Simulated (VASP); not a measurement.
All values below come from PBE GGA with D4 dispersion, VASP's PBE PAW potentials (set 64) (plane waves; VASP).

VASP input:

**KPOINTS**
```
Automatic mesh
0
Gamma
8 8 8
0 0 0
```

INCAR:
```
SYSTEM = MgSe
PREC = Accurate; ENCUT = 520; LREAL = F
LASPH = T
EDIFF = 1E-6; NELM = 100; ALGO = Normal
LMAXMIX = 4
ISMEAR = 0; SIGMA = 0.05
GGA = PE; IVDW = 13
IBRION = 2; NSW = 60; ISIF = 3
EDIFFG = -0.01
LWAVE = F; LCHARG = F
```

### POSCAR
```
MgSe
1
    0.0000000000     2.7300000000     2.7300000000
    2.7300000000     0.0000000000     2.7300000000
    2.7300000000     2.7300000000     0.0000000000
Mg Se
1 1
Direct
  0.0000000000   0.0000000000   0.0000000000
  0.5000000000   0.5000000000   0.5000000000
```

POTCAR, in this order: Mg Se (PBE.64 set). Program: vasp_std.

What VASP printed:

### OSZICAR
```
       N       E                     dE             d eps       ncg     rms          rms(c)
DAV:   1     0.216733938123E+02    0.21673E+02   -0.34646E+03   480   0.787E+02
DAV:   2    -0.697442908931E+01   -0.28648E+02   -0.26935E+02   608   0.993E+01
DAV:   3    -0.778437384894E+01   -0.80994E+00   -0.80994E+00   560   0.230E+01
DAV:   4    -0.778713488116E+01   -0.27610E-02   -0.27610E-02   704   0.155E+00
DAV:   5    -0.778713843683E+01   -0.35557E-05   -0.35557E-05   600   0.413E-02    0.298E+00
DAV:   6    -0.752896610215E+01    0.25817E+00   -0.54241E-01   512   0.346E+00    0.190E+00
DAV:   7    -0.748603191405E+01    0.42934E-01   -0.23025E-01   592   0.241E+00    0.939E-01
DAV:   8    -0.748562774795E+01    0.40417E-03   -0.90890E-03   520   0.700E-01    0.203E-01
DAV:   9    -0.748559677782E+01    0.30970E-04   -0.11763E-04   680   0.835E-02    0.121E-01
DAV:  10    -0.748561743133E+01   -0.20654E-04   -0.15581E-04   568   0.712E-02    0.271E-02
DAV:  11    -0.748561216125E+01    0.52701E-05   -0.22383E-05   528   0.234E-02    0.990E-03
DAV:  12    -0.748561226543E+01   -0.10417E-06   -0.19316E-06   416   0.832E-03
   1 F= -.80923460E+01 E0= -.80923460E+01  d E =-.809235E+01
       N       E                     dE             d eps       ncg     rms          rms(c)
DAV:   1    -0.748329655869E+01    0.23156E-02   -0.10195E-01   536   0.194E+00    0.383E-01
DAV:   2    -0.747915262956E+01    0.41439E-02   -0.96203E-03   480   0.525E-01    0.129E-01
DAV:   3    -0.747850768226E+01    0.64495E-03   -0.33988E-03   512   0.302E-01    0.766E-02
DAV:   4    -0.747850028750E+01    0.73948E-05   -0.33438E-05   504   0.464E-02    0.425E-02
DAV:   5    -0.747849867953E+01    0.16080E-05   -0.95538E-06   512   0.240E-02    0.724E-03
DAV:   6    -0.747849832240E+01    0.35713E-06   -0.79913E-08   232   0.289E-03
   2 F= -.80934353E+01 E0= -.80934353E+01  d E =-.108926E-02
       N       E                     dE             d eps       ncg     rms          rms(c)
DAV:   1    -0.747996985096E+01   -0.14712E-02   -0.25323E-03   536   0.305E-01    0.598E-02
DAV:   2    -0.747986511811E+01    0.10473E-03   -0.24316E-04   480   0.835E-02    0.204E-02
DAV:   3    -0.747984811714E+01    0.17001E-04   -0.85537E-05   512   0.479E-02    0.118E-02
DAV:   4    -0.747984758072E+01    0.53642E-06   -0.79180E-07   368   0.726E-03
   3 F= -.80934756E+01 E0= -.80934756E+01  d E =-.112955E-02
```

### OUTCAR
```
------------------------ aborting loop because EDIFF is reached ----------------------------------------
  Edisp (eV):   -0.61363
  FORCE on cell =-STRESS in cart. coord.  units (eV):
  Direction    XX          YY          ZZ          XY          YZ          ZX
  --------------------------------------------------------------------------------------
  Total       0.00219     0.00219     0.00219     0.00000     0.00000     0.00000
  in kB       0.08737     0.08737     0.08737     0.00000     0.00000     0.00000
  external pressure =        0.09 kB  Pullay stress =        0.00 kB
  volume of cell :       40.22
      direct lattice vectors                 reciprocal lattice vectors
    -0.000000000  2.719438415  2.719438415    -0.183861490  0.183861490  0.183861490
     2.719438415 -0.000000000  2.719438415     0.183861490 -0.183861490  0.183861490
     2.719438415  2.719438415 -0.000000000     0.183861490  0.183861490 -0.183861490
 POSITION                                       TOTAL-FORCE (eV/Angst)
 -----------------------------------------------------------------------------------
      0.00000     -0.00000      0.00000        -0.000000      0.000000     -0.000000
      2.71944      2.71944      2.71944         0.000000     -0.000000      0.000000
 -----------------------------------------------------------------------------------
    total drift:                               -0.000000     -0.000000      0.000000
  FREE ENERGIE OF THE ION-ELECTRON SYSTEM (eV)
  ---------------------------------------------------
  free  energy   TOTEN  =        -8.0934755508 eV

  energy  without entropy=       -8.0934755508  energy(sigma->0) =       -8.09347555

 reached required accuracy - stopping structural energy minimisation
```
(Selected blocks of OUTCAR.)

### CONTCAR
```
MgSe
   1.00000000000000
    -0.0000000000000000    2.7194384145519339    2.7194384145519339
     2.7194384145519339   -0.0000000000000000    2.7194384145519339
     2.7194384145519339    2.7194384145519339   -0.0000000000000000
  Mg              Se
     1     1
Direct
     0.0000000000000000    0.0000000000000000    0.0000000000000000
     0.5000000000000000    0.5000000000000000    0.5000000000000000
```

**OUTCAR**
```
 val. band max:        3.2852820190   @ k =   0.0000   0.0000   0.0000

 cond. band min:       5.0985087975   @ k =   0.5000   0.5000   0.0000


 Fermi energy:         3.5688107848

 k-point     1 :       0.0000    0.0000    0.0000
  band No.  band energies     occupation
      1      -9.6965      2.00000
      2       3.2853      2.00000
      3       3.2853      2.00000
      4       3.2853      2.00000
      5       5.9277      0.00000
      6      10.6943      0.00000
      7      10.6943      0.00000
      8      10.6943      0.00000

 k-point     2 :       0.1250    0.0000    0.0000
  band No.  band energies     occupation
      1      -9.5621      2.00000
      2       2.0618      2.00000
      3       3.1828      2.00000
      4       3.1828      2.00000
      5       6.8901      0.00000
      6      10.3877      0.00000
      7      10.9235      0.00000
      8      10.9235      0.00000

 k-point     3 :       0.2500    0.0000    0.0000
  band No.  band energies     occupation
      1      -9.2012      2.00000
      2       0.2513      2.00000
      3       2.9611      2.00000
      4       2.9611      2.00000
      5       7.4320      0.00000
      6      10.3656      0.00000
      7      10.3656      0.00000
      8      11.0926      0.00000

 k-point     4 :       0.3750    0.0000    0.0000
  band No.  band energies     occupation
      1      -8.7688      2.00000
      2      -1.1556      2.00000
      3       2.7678      2.00000
      4       2.7678      2.00000
      5       7.2354      0.00000
      6       9.6477      0.00000
      7       9.6477      0.00000
      8      12.0468      0.00000

 k-point     5 :       0.5000    0.0000    0.0000
  band No.  band energies     occupation
      1      -8.5587      2.00000
      2      -1.7032      2.00000
      3       2.6943      2.00000
      4       2.6943      2.00000
      5       7.1202      0.00000
      6       9.3919      0.00000
      7       9.3919      0.00000
...
```

The compound is MgSe in the rock salt structure. This run relaxes it. Symmetry was kept, so distortions that lower it aren't found.
